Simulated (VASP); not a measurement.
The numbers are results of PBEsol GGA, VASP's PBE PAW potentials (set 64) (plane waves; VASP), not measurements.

VASP ran on this input.

**POSCAR**
```
C2Si6
1
    5.1096024441     0.1605076698     0.1605076698
    0.1605076698     5.1096024441     0.1605076698
    0.1605076698     0.1605076698     5.1096024441
Si C
6 2
Direct
  0.0328048198   0.9808647139   0.9808647139
  0.2171951802   0.2691352861   0.2691352861
  0.4808647139   0.5328048198   0.9808647139
  0.7691352861   0.7171951802   0.2691352861
  0.4808647139   0.9808647139   0.5328048198
  0.7691352861   0.2691352861   0.7171951802
  0.9452599560   0.4452599560   0.4452599560
  0.3047400440   0.8047400440   0.8047400440
```

**INCAR**
```
SYSTEM = C2Si6
PREC = Accurate; ENCUT = 520; LREAL = .FALSE.
LASPH = .TRUE.; ICHARG = 11
EDIFF = 1E-7; NELM = 100; ALGO = Normal
ISMEAR = 0; SIGMA = 0.05
GGA = PS
LWAVE = .FALSE.; LCHARG = .FALSE.; LORBIT = 11
```

**KPOINTS**
```
k-points along high-symmetry lines
12
Line-mode
Reciprocal
  0.000000   0.000000   0.000000 ! GAMMA
  0.500000   0.500000   0.500000 ! T

  0.500000   0.500000   0.500000 ! T
  0.500000   0.500000   0.500000 ! H_2

  0.500000  -0.500000   0.500000 ! H_0
  0.500000   0.000000   0.000000 ! L

  0.500000   0.000000   0.000000 ! L
  0.000000   0.000000   0.000000 ! GAMMA

  0.000000   0.000000   0.000000 ! GAMMA
  0.500000  -0.500000   0.000000 ! S_0

  0.500000   0.000000   0.500000 ! S_2
  0.500000   0.000000   0.500000 ! F

  0.500000   0.000000   0.500000 ! F
  0.000000   0.000000   0.000000 ! GAMMA
```

POTCAR, in this order: Si C (PBE.64 set). Program: vasp_std. Read from the step before: CHGCAR.

The run wrote:

File OSZICAR:
```
       N       E                     dE             d eps       ncg     rms          rms(c)
DAV:   1     0.847561244068E+02    0.84756E+02   -0.12922E+04  3528   0.127E+03
DAV:   2    -0.398982393244E+02   -0.12465E+03   -0.11723E+03  4586   0.187E+02
DAV:   3    -0.487183895067E+02   -0.88202E+01   -0.84234E+01  4639   0.470E+01
DAV:   4    -0.489483792286E+02   -0.22999E+00   -0.22843E+00  4498   0.844E+00
DAV:   5    -0.489545798440E+02   -0.62006E-02   -0.61976E-02  4528   0.134E+00
DAV:   6    -0.489547494188E+02   -0.16957E-03   -0.16954E-03  4659   0.213E-01
DAV:   7    -0.489547538475E+02   -0.44288E-05   -0.44289E-05  4602   0.311E-02
DAV:   8    -0.489547539510E+02   -0.10350E-06   -0.10342E-06  4502   0.474E-03
DAV:   9    -0.489547539540E+02   -0.29977E-08   -0.27016E-08  2945   0.798E-04
   1 F= -.48954754E+02 E0= -.48950964E+02  d E =-.758076E-02
```

OUTCAR:
```
 val. band max:        5.3920000420   @ k =   0.4545   0.4545   0.4545

 cond. band min:       5.4359159984   @ k =   0.5000  -0.4545   0.4545



 k-point     1 :       0.0000    0.0000    0.0000
  band No.  band energies     occupation
      1      -7.8208      2.00000
      2      -6.0545      2.00000
      3      -2.4821      2.00000
      4      -2.4821      2.00000
      5      -2.4014      2.00000
      6      -1.8780      2.00000
      7      -1.8780      2.00000
      8       1.6874      2.00000
      9       1.6874      2.00000
     10       2.6159      2.00000
     11       2.6159      2.00000
     12       2.6982      2.00000
     13       3.7281      2.00000
     14       4.0371      2.00000
     15       5.0978      2.00000
     16       5.0978      2.00000
     17       6.5735      0.00000
     18       7.1814      0.00000
     19       7.1814      0.00000
     20       7.4747      0.00000
     21       7.4747      0.00000

 k-point     2 :       0.0455    0.0455    0.0455
  band No.  band energies     occupation
      1      -7.8035      2.00000
      2      -6.0624      2.00000
      3      -2.5867      2.00000
      4      -2.5867      2.00000
      5      -2.3965      2.00000
      6      -1.7771      2.00000
      7      -1.7771      2.00000
      8       1.7001      2.00000
      9       1.7001      2.00000
     10       2.5954      2.00000
     11       2.5954      2.00000
     12       2.6696      2.00000
     13       3.7501      2.00000
     14       4.0348      2.00000
     15       5.0426      2.00000
     16       5.0426      2.00000
     17       6.3344      0.00000
     18       7.3491      0.00000
     19       7.3491      0.00000
     20       7.4995      0.00000
     21       7.4995      0.00000

 k-point     3 :       0.0909    0.0909    0.0909
  band No.  band energies     occupation
      1      -7.7523      2.00000
      2      -6.0850      2.00000
      3      -2.7903      2.00000
      4      -2.7903      2.00000
...
```

The density is held fixed in this step, so its total energy and stress have no physical meaning.

Without spin polarisation, the result is a metal: band 17 is partly filled near T. A magnetic state was not tried, and it could open a gap. The "val. band max" and "cond. band min" printed above are only levels on the sampled path next to the Fermi level, and their difference is no band gap.

On the k-path, T and H_2 have the same coordinates, as do S_2 and F, so these two segments have zero length and show no dispersion.

The structure was generated: C2Si6 was put into an ordered model structure (R-3m), which need not be its known phase. It was relaxed first, which changed the volume by +9 % and left each C with only three neighbours (Si at 1.83 Å) instead of the four of a diamond-like network.
